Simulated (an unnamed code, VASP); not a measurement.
# Cross-check of SrO between VASP and the unnamed code, part 2 of 2

Aim: how closely do two programs agree when they are given the same cell, functional and k mesh? The cell is taken from a series of runs on this material, whose earlier steps may have relaxed, scaled, displaced or heated it; both programs get it as it stands.

VASP 6.6.1 and the unnamed code.

So far. Step 2 (unnamed code: single point, HSE06): The run ends at a pressure of -0.16 GPa.

## (3) VASP: single point, HSE06

Level of this step: HSE06; plane waves and PAW (Sr_sv, O) (VASP).

The same cell, functional, mesh and smearing now go to VASP, with its own data sets.

Lines of VASP's logs that name or quote its potential files are left out.

The run reads the wave functions of an earlier VASP run, which isn't shown here.

The input, INCAR:

```
SYSTEM = SrO
PREC = Accurate
ENCUT = 520
EDIFF = 1E-06
NELM = 100
ISMEAR = -1
SIGMA = 0.02
LREAL = .FALSE.
ALGO = Normal
LHFCALC = .TRUE.
AEXX = 0.25
GGA = PE
HFSCREEN = 0.208
LASPH = .TRUE.
NBANDS = 14
PRECFOCK = Fast
LORBIT = 11
LWAVE = .FALSE.
LCHARG = .FALSE.
KPAR = 8
ISIF = 2
```

The input, POSCAR:

```
SrO
1.0
    0.0000000000      2.5782333660      2.5782333660
    2.5782333660      0.0000000000      2.5782333660
    2.5782333660      2.5782333660      0.0000000000
Sr O
1 1
Direct
    0.0000000000      0.0000000000      0.0000000000
    0.5000000000      0.5000000000      0.5000000000
```

The input, KPOINTS:

```
Automatic mesh
0
Gamma
6 6 6
0 0 0
```

The projector-augmented-wave data sets are Sr_sv and O (PBE family, release 64).

Command:

```sh
mpirun -np 8 vasp_std
```

Numbers of over 12 decimals in the logs are rounded to 6 here.

What it wrote:

```text
[banner, memory and clock lines left out]
running    8 mpi-ranks, on    1 nodes
 distrk:  each k-point on    1 cores,    8 groups
 distr:  one band on    1 cores,    1 groups

 POSCAR found type information on POSCAR SrO
 POSCAR found :  2 types and       2 ions
|                                                                             |
|           W    W    AA    RRRRR   N    N  II  N    N   GGGG   !!!           |
|           W    W   A  A   R    R  NN   N  II  NN   N  G    G  !!!           |
|           W    W  A    A  R    R  N N  N  II  N N  N  G       !!!           |
|           W WW W  AAAAAA  RRRRR   N  N N  II  N  N N  G  GGG   !            |
|           WW  WW  A    A  R   R   N   NN  II  N   NN  G    G                |
|           W    W  A    A  R    R  N    N  II  N    N   GGGG   !!!           |
|                                                                             |
|     For optimal performance we recommend to set                             |
|       NCORE = 2 up to number-of-cores-per-socket                            |
|     NCORE specifies how many cores store one orbital (NPAR=cpu/NCORE).      |
|     This setting can greatly improve the performance of VASP for DFT.       |
|     The default, NCORE=1 might be grossly inefficient on modern             |
|     multi-core architectures or massively parallel machines. Do your        |
|     Unfortunately you need to use the default for GW and RPA                |
|     calculations (for HF NCORE is supported but not extensively tested      |
|     yet).                                                                   |
|                                                                             |

 LDA part: xc-table for (Slater+PW92), standard interpolation
 found WAVECAR, reading the header
 POSCAR, INCAR and KPOINTS ok, starting setup
 FFT: planning ... GRIDC
 FFT: planning ... GRID_SOFT
 FFT: planning ... GRID
 reading WAVECAR
 the WAVECAR file was read successfully
 initial charge from wavefunction
 entering main loop
       N       E                     dE             d eps       ncg     rms          rms(c)
DAV:   1    -0.141877336045E+02   -0.14188E+02   -0.23031E-01   454   0.578E+00    0.245E+00
DAV:   2    -0.141837227885E+02    0.40108E-02   -0.22224E-02   574   0.146E+00    0.121E+00
DAV:   3    -0.141833346840E+02    0.38810E-03   -0.32707E-03   496   0.525E-01    0.614E-01
DAV:   4    -0.141828008466E+02    0.53384E-03   -0.61779E-04   556   0.231E-01    0.343E-01
DAV:   5    -0.141826866552E+02    0.11419E-03   -0.25875E-04   490   0.136E-01    0.207E-01
DAV:   6    -0.141826459412E+02    0.40714E-04   -0.23799E-05   710   0.580E-02    0.116E-01
DAV:   7    -0.141826359702E+02    0.99710E-05   -0.93381E-06   544   0.337E-02    0.631E-02
DAV:   8    -0.141826338297E+02    0.21405E-05   -0.36772E-06   556   0.195E-02    0.359E-02
DAV:   9    -0.141826334298E+02    0.39996E-06   -0.10509E-06   302   0.108E-02
   1 F= -.14182633E+02 E0= -.14182633E+02  d E =-.263625E-12
```

Parts of OUTCAR (step 3):

```text
ion  position               nearest neighbor table
   1  0.000  0.000  0.000-   2 2.58   2 2.58   2 2.58   2 2.58   2 2.58   2 2.58
   2  0.500  0.500  0.500-   1 2.58   1 2.58   1 2.58   1 2.58   1 2.58   1 2.58

  LATTYP: Found a face centered cubic cell.
 ALAT       =     5.1564667320

 Subroutine GETGRP returns: Found 48 space group operations
 (whereof 48 operations were pure point group operations)

The static configuration has the point symmetry O_h .

 Found     16 irreducible k-points:

   k-points           NKPTS =     16   k-points in BZ     NKDIM =    216   number of bands    NBANDS=     14

   dimension x,y,z NGX =    28 NGY =   28 NGZ =   28
   dimension x,y,z NGXF=    56 NGYF=   56 NGZF=   56

   ENCUT  =  520.0 eV  38.22 Ry    6.18 a.u.   6.78  6.78  6.78*2*pi/ulx,y,z

   NELECT =      16.0000    total number of electrons

 k-points in reciprocal lattice and weights: Automatic mesh
   0.00000000  0.00000000  0.00000000       0.005
   0.16666667  0.00000000  0.00000000       0.037
   0.33333333  0.00000000  0.00000000       0.037
   0.50000000  0.00000000  0.00000000       0.019
   0.16666667  0.16666667  0.00000000       0.028
   0.33333333  0.16666667  0.00000000       0.111
   0.50000000  0.16666667  0.00000000       0.111
  -0.33333333  0.16666667  0.00000000       0.111
  -0.16666667  0.16666667  0.00000000       0.056
[...]
-0.33333333  0.33333333  0.16666667       0.111
  -0.33333333  0.50000000  0.16666667       0.056

  exchange ACFDT corr.  =         0.00000000  see jH, gK, PRB 81, 115126

 average (electrostatic) potential at core
       1 -32.2522       2 -64.4657

 E-fermi :   1.0547

 k-point     1 :       0.0000    0.0000    0.0000
  band No.  band energies     occupation
    ...
      4     -14.1569      2.00000
      5     -14.1569      2.00000
      6       0.5597      2.00000
      7       0.5597      2.00000
      8       0.5597      2.00000
      9       5.9615      0.00000
     10       8.4101      0.00000
     11       8.4101      0.00000
     12       8.4101      0.00000
     13      10.6418      0.00000
    ...

 k-point     2 :       0.1667    0.0000    0.0000
  band No.  band energies     occupation
    ...
      4     -14.1759      2.00000
      5     -13.8088      2.00000
      6      -0.1591      2.00000
      7       0.2245      2.00000
      8       0.2246      2.00000
      9       7.1307      0.00000
     10       8.1771      0.00000
     11       8.9696      0.00000
     12       8.9696      0.00000
     13      11.3788      0.00000
    ...

 k-point     3 :       0.3333    0.0000    0.0000
  band No.  band energies     occupation
    ...
      4     -14.2132      2.00000
      5     -13.3438      2.00000
      6      -1.2392      2.00000
      7      -0.3609      2.00000
      8      -0.3609      2.00000
      9       8.3612      0.00000
     10       9.3360      0.00000
     11      10.3392      0.00000
     12      10.3392      0.00000
     13      13.0506      0.00000
    ...

  Total        0.0808350      0.0808350      0.0808350      0.0000000      0.0000000      0.0000000
  in kB        3.7784456      3.7784456      3.7784456      0.0000000      0.0000000      0.0000000
  external PRESSURE =       3.7784456 kB  Pullay stress =       0.0000000 kB

  energy-cutoff  :      520.00
  volume of cell :       34.28
      direct lattice vectors                 reciprocal lattice vectors
     0.000000000  2.578233366  2.578233366    -0.193931242  0.193931242  0.193931242
     2.578233366  0.000000000  2.578233366     0.193931242 -0.193931242  0.193931242
     2.578233366  2.578233366  0.000000000     0.193931242  0.193931242 -0.193931242

 POSITION                                       TOTAL-FORCE (eV/Angst)
 -----------------------------------------------------------------------------------
      0.00000      0.00000      0.00000         0.000000      0.000000     -0.000000
      2.57823      2.57823      2.57823        -0.000000     -0.000000      0.000000
 -----------------------------------------------------------------------------------
    total drift:                                0.000000      0.000000      0.000000

  FREE ENERGIE OF THE ION-ELECTRON SYSTEM (eV)
  ---------------------------------------------------
  free  energy   TOTEN  =       -14.1826334298 eV

  energy  without entropy=      -14.1826334298  energy(sigma->0) =      -14.18263343

 total charge
# of ion       s       p       d       tot
------------------------------------------
    1        2.013   5.861   0.225   8.099
    2        1.554   3.452   0.000   5.007
--------------------------------------------------
tot          3.568   9.313   0.225  13.105

[... 3 further parts left out ...]
```

The gap is read on the k-mesh alone, so it is an upper bound where the band edges lie off the mesh.

## (4) Side by side

Known differences besides the potentials themselves: exact exchange at q = 0 is treated differently, which shows on coarse meshes; VASP keeps PBE cores, the unnamed code makes them for the functional; the cutoff is 600 eV in the unnamed code and 520 eV in VASP; VASP takes a coarser grid for exact exchange (PRECFOCK = Fast). Total energies have different zeros and are not compared.

Both answers:

```
              quantity  unnamed  VASP  difference
        pressure (GPa)   -0.16   0.38       -0.54
gap on the k mesh (eV)   4.795  4.743      +0.052
```

A gap on the mesh is an upper bound, since the band edges may lie between its points.

## (5) What came out

| Quantity | Value |
| --- | --- |
| difference in gap on the k mesh (single point, HSE06) | 0.052 eV |
| difference in pressure (single point, HSE06) | -0.54 GPa |

What this shows: The difference in gap on the k mesh is 0.052 eV (single point, HSE06), within the 0.08 eV picked in this series as the mark of a large difference. How closely two codes agree says nothing of how well the functional describes the real material.

[Lines on the potential files, build, host, timing and source positions are cut from VASP's logs without a mark.]

[Logs are printed without paths, hosts, clocks, repeated set-up lines and the standing remarks that a program may print on its own settings, such as how far it seeks lower states.]

[Hosts, paths, dates, database ids (printed as entryN), source tags and the programs' standing remarks are cut or masked in the printed files.]

[VASP runs that did not converge can be left out without a line of their own.]
